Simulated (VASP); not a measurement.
Calculation: PBE GGA, VASP's PBE PAW potentials (set 64) (plane waves; VASP 6.6.1).

VASP ran on this input.

**KPOINTS**
```
k-points along high-symmetry lines
15
Line-mode
Reciprocal
  0.000000   0.000000   0.000000 ! GAMMA
  0.500000   0.000000   0.500000 ! X

  0.500000   0.000000   0.500000 ! X
  0.625000   0.250000   0.625000 ! U

  0.375000   0.375000   0.750000 ! K
  0.000000   0.000000   0.000000 ! GAMMA

  0.000000   0.000000   0.000000 ! GAMMA
  0.500000   0.500000   0.500000 ! L

  0.500000   0.500000   0.500000 ! L
  0.500000   0.250000   0.750000 ! W

  0.500000   0.250000   0.750000 ! W
  0.500000   0.000000   0.500000 ! X
```

### POSCAR
```
Ge
1.0
  0.0000000000   2.8794735304   2.8794735304
  2.8794735304   0.0000000000   2.8794735304
  2.8794735304   2.8794735304   0.0000000000
Ge
2
Cart
  5.7589470608   5.7589470608   5.7589470608
  1.4397367652   1.4397367652   1.4397367652
```

### INCAR
```
GGA  =  PE
NELM  =  100
LWAVE  =  .FALSE.
EDIFF  =  1E-6   # SCF stop (eV)
LREAL  =  .FALSE.
PREC  =  Accurate
LMAXMIX  =  4   # l cut-off of mixed one-centre charges
SYSTEM  =  Ge
LCHARG  =  .FALSE.
ICHARG  =  11   # fixed density
ISMEAR  =  0
ENCUT  =  520   # plane-wave cut-off (eV)
ALGO  =  Normal   # blocked Davidson
LASPH  =  .TRUE.   # aspherical one-centre terms
SIGMA  =  0.05
```

POTCAR, in this order: Ge_d (PBE.64 set). Program: vasp_std. Read from the step before: CHGCAR.

What VASP printed:

File OUTCAR:
```
 ion  position               nearest neighbor table
   1  0.000  0.000  0.000-   2 2.49   2 2.49   2 2.49   2 2.49
   2  0.250  0.250  0.250-   1 2.49   1 2.49   1 2.49   1 2.49
  LATTYP: Found a face centered cubic cell.
 ALAT       =     5.7589470608
 Subroutine PRICEL returns:
 Original cell was already a primitive cell.
 Subroutine GETGRP returns: Found 48 space group operations
The static configuration has the point symmetry T_d .
 The point group associated with its full space group is O_h .
The dynamic configuration has the point symmetry T_d .
 Subroutine INISYM returns: Found 48 space group operations
   k-points           NKPTS =     90   k-points in BZ     NKDIM =     90   number of bands    NBANDS=     18
   number of dos      NEDOS =    301   number of ions     NIONS =      2
   total plane-waves  NPLWV =  27000
   dimension x,y,z NGX =    30 NGY =   30 NGZ =   30
   dimension x,y,z NGXF=    60 NGYF=   60 NGZF=   60
   ions per type =               2
   PREC   = accura    normal or accurate (medium, high low for compatibility)
   ISTART =      0    job   : 0-new  1-cont  2-samecut
   ICHARG =     11    charge: 1-file 2-atom 10-const
   ISPIN  =      1    spin polarized calculation?
   LNONCOLLINEAR =      F non collinear calculations
   LSORBIT =      F    spin-orbit coupling
   INIWAV =      1    electr: 0-lowe 1-rand  2-diag
...
```

OSZICAR:
```
       N       E                     dE             d eps       ncg     rms          rms(c)
DAV:   1     0.162617343729E+03    0.16262E+03   -0.15477E+04  3268   0.414E+03
DAV:   2     0.133231985232E+02   -0.14929E+03   -0.14719E+03  3256   0.530E+02
DAV:   3    -0.661151307634E+01   -0.19935E+02   -0.19587E+02  3566   0.145E+02
DAV:   4    -0.727552274185E+01   -0.66401E+00   -0.65818E+00  3650   0.296E+01
DAV:   5    -0.728814385917E+01   -0.12621E-01   -0.12586E-01  3642   0.419E+00
DAV:   6    -0.728851838769E+01   -0.37453E-03   -0.37446E-03  3672   0.639E-01
DAV:   7    -0.728853571509E+01   -0.17327E-04   -0.17327E-04  4088   0.130E-01
DAV:   8    -0.728853622158E+01   -0.50649E-06   -0.50694E-06  3096   0.183E-02
   1 F= -.72885362E+01 E0= -.72864538E+01  d E =-.416489E-02
```

OUTCAR:
```
 val. band max:        4.4934757299   @ k =   0.0000   0.0000   0.0000

 cond. band min:       4.5209853707   @ k =   0.5000   0.5000   0.5000



 k-point     1 :       0.0000    0.0000    0.0000
  band No.  band energies     occupation
      1     -20.2521      2.00000
      2     -20.2521      2.00000
      3     -20.2521      2.00000
      4     -20.2200      2.00000
      5     -20.2200      2.00000
      6     -20.0364      2.00000
      7     -20.0364      2.00000
      8     -20.0364      2.00000
      9     -20.0273      2.00000
     10     -20.0273      2.00000
     11      -7.8848      2.00000
     12       4.0520      2.00000
     13       4.4935      1.23990
     14       4.4935      1.23969
     15       4.4935      1.23969
     16       7.0214      0.00000
     17       7.0214      0.00000
     18       7.0214      0.00000

 k-point     2 :       0.0357    0.0000    0.0357
  band No.  band energies     occupation
      1     -20.2530      2.00000
      2     -20.2525      2.00000
      3     -20.2525      2.00000
      4     -20.2193      2.00000
      5     -20.2179      2.00000
      6     -20.0414      2.00000
      7     -20.0357      2.00000
      8     -20.0357      2.00000
      9     -20.0279      2.00000
     10     -20.0236      2.00000
     11      -7.8650      2.00000
     12       3.5785      2.00000
     13       4.3993      1.99701
     14       4.3993      1.99701
     15       4.9604      0.00000
     16       6.9551      0.00000
     17       7.1409      0.00000
     18       7.1409      0.00000

 k-point     3 :       0.0714    0.0000    0.0714
  band No.  band energies     occupation
      1     -20.2551      2.00000
      2     -20.2538      2.00000
      3     -20.2538      2.00000
      4     -20.2175      2.00000
      5     -20.2123      2.00000
      6     -20.0505      2.00000
      7     -20.0339      2.00000
      8     -20.0339      2.00000
      9     -20.0296      2.00000
     10     -20.0187      2.00000
...
```

The k-points lie only along high-symmetry lines and don't sample the whole zone, so this step's total energy and stress have no physical meaning. The density is held fixed from the step before.

The printed band edges don't mark a true gap. The 28 electrons fill 14 bands, but bands 13 to 15 are degenerate at Γ (4.4935 eV), so filled and empty bands touch there. PBE without spin–orbit coupling thus makes Ge gapless at this volume, while real Ge is a semiconductor.

The compound is Ge in the diamond structure. It was relaxed first, which changed the volume by +5 %.
